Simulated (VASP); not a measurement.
Method: PBE GGA with D3 dispersion (Becke-Johnson damping), VASP's PBE PAW potentials (set 64) (plane waves; VASP).

VASP input:

### KPOINTS
```
K-points
0
G
  8 8 4
```

INCAR:
```
PREC=Accurate
IVDW=12   # D3, Becke-Johnson
EDIFF=1E-6   # SCF stop (eV)
ENCUT=520   # plane-wave cut-off (eV)
LASPH=T
EDIFFG=-0.02   # ionic stop
SYSTEM=SiC
GGA=PE   # PBE
NELM=100
IBRION=2   # conjugate gradients
SIGMA=0.05
ISMEAR=0
LCHARG=F
ALGO=Normal   # blocked Davidson
LWAVE=F
LREAL=F   # projection in real space or not
NSW=60   # most ionic steps
ISIF=3   # ions, shape and volume
```

**POSCAR**
```
SiC
1
    1.5347513827    -2.6582671307    -0.0000000000
    1.5347513827     2.6582671307     0.0000000000
    0.0000000000    -0.0000000000     5.0402724018
Si C
2 2
Direct
  0.6666670000   0.3333330000   0.4996118854
  0.3333330000   0.6666670000   0.9996118854
  0.6666670000   0.3333330000   0.8753881146
  0.3333330000   0.6666670000   0.3753881146
```

POTCAR, in this order: Si C (PBE.64 set). Program: vasp_std.

Output

**OSZICAR**
```
       N       E                     dE             d eps       ncg     rms          rms(c)
DAV:   1     0.369337851643E+02    0.36934E+02   -0.75292E+03   720   0.120E+03
DAV:   2    -0.308990360785E+02   -0.67833E+02   -0.62242E+02  1092   0.191E+02
DAV:   3    -0.338250849133E+02   -0.29260E+01   -0.29128E+01   952   0.390E+01
DAV:   4    -0.338554864464E+02   -0.30402E-01   -0.30373E-01   900   0.480E+00
DAV:   5    -0.338559749251E+02   -0.48848E-03   -0.48841E-03   924   0.580E-01    0.126E+01
DAV:   6    -0.302124076305E+02    0.36436E+01   -0.10718E+01   872   0.209E+01    0.562E+00
DAV:   7    -0.301127795686E+02    0.99628E-01   -0.91956E-01   908   0.642E+00    0.247E+00
DAV:   8    -0.300971357451E+02    0.15644E-01   -0.47054E-02   828   0.162E+00    0.539E-01
DAV:   9    -0.300964927462E+02    0.64300E-03   -0.60966E-03   876   0.606E-01    0.131E-01
DAV:  10    -0.300967519273E+02   -0.25918E-03   -0.71255E-04   852   0.191E-01    0.537E-02
DAV:  11    -0.300967634109E+02   -0.11484E-04   -0.11289E-04   852   0.825E-02    0.125E-02
DAV:  12    -0.300967645988E+02   -0.11879E-05   -0.41004E-06   876   0.165E-02    0.291E-03
DAV:  13    -0.300967650065E+02   -0.40768E-06   -0.20263E-07   508   0.389E-03
   1 F= -.31306837E+02 E0= -.31306837E+02  d E =-.313068E+02
```

OUTCAR:
```
------------------------ aborting loop because EDIFF is reached ----------------------------------------
 Edisp (eV)   -1.21007
  FORCE on cell =-STRESS in cart. coord.  units (eV):
  Direction    XX          YY          ZZ          XY          YZ          ZX
  --------------------------------------------------------------------------------------
  Total       0.01743     0.01743    -0.07697     0.00000    -0.00000     0.00000
  in kB       0.67905     0.67905    -2.99842     0.00000    -0.00000     0.00000
  external pressure =       -0.55 kB  Pullay stress =        0.00 kB
  volume of cell :       41.13
      direct lattice vectors                 reciprocal lattice vectors
     1.534751383 -2.658267131  0.000000000     0.325785665 -0.188092459  0.000000000
     1.534751383  2.658267131  0.000000000     0.325785665  0.188092459  0.000000000
     0.000000000  0.000000000  5.040272402     0.000000000  0.000000000  0.198401975
  FREE ENERGIE OF THE ION-ELECTRON SYSTEM (eV)
  ---------------------------------------------------
  free  energy   TOTEN  =       -31.3068370635 eV

  energy  without entropy=      -31.3068370635  energy(sigma->0) =      -31.30683706

 reached required accuracy - stopping structural energy minimisation
```
(Selected blocks of OUTCAR.)

**OUTCAR**
```
 val. band max:        8.3268345270   @ k =   0.0000   0.0000   0.0000

 cond. band min:      10.8423062431   @ k =   0.3750   0.2500   0.0000


 Fermi energy:         8.6045657663

 k-point     1 :       0.0000    0.0000    0.0000
  band No.  band energies     occupation
      1      -7.2900      2.00000
      2      -3.7059      2.00000
      3      -0.4069      2.00000
      4       7.0097      2.00000
      5       7.0098      2.00000
      6       8.2102      2.00000
      7       8.3268      2.00000
      8       8.3268      2.00000
      9      13.1866      0.00000
     10      14.5875      0.00000
     11      15.0298      0.00000
     12      15.0299      0.00000

 k-point     2 :       0.1250    0.0000    0.0000
  band No.  band energies     occupation
      1      -7.0181      2.00000
      2      -3.4752      2.00000
      3      -0.1571      2.00000
      4       5.6275      2.00000
      5       6.5751      2.00000
      6       7.3635      2.00000
      7       8.0199      2.00000
      8       8.1688      2.00000
      9      13.5771      0.00000
     10      14.7688      0.00000
     11      15.2574      0.00000
     12      15.5494      0.00000

 k-point     3 :       0.2500    0.0000    0.0000
  band No.  band energies     occupation
      1      -6.2204      2.00000
      2      -2.8393      2.00000
      3       0.5273      2.00000
      4       3.1994      2.00000
      5       5.3625      2.00000
      6       5.7983      2.00000
      7       7.3059      2.00000
      8       7.7208      2.00000
      9      12.4014      0.00000
     10      14.1803      0.00000
     11      15.6279      0.00000
     12      16.0216      0.00000

 k-point     4 :       0.3750    0.0000    0.0000
  band No.  band energies     occupation
      1      -4.9839      2.00000
      2      -2.1848      2.00000
      3       0.6844      2.00000
      4       2.1245      2.00000
      5       3.2943      2.00000
      6       5.2085      2.00000
...
```

The compound is SiC in the wurtzite structure, the rare 2H polytype. It was relaxed first. The start is the result of an earlier pass. The conduction band minimum in the log is only the lowest point on the 8 × 8 × 4 mesh. In 2H-SiC the true minimum lies at K, which this mesh misses, so a gap read from these band edges is too wide.
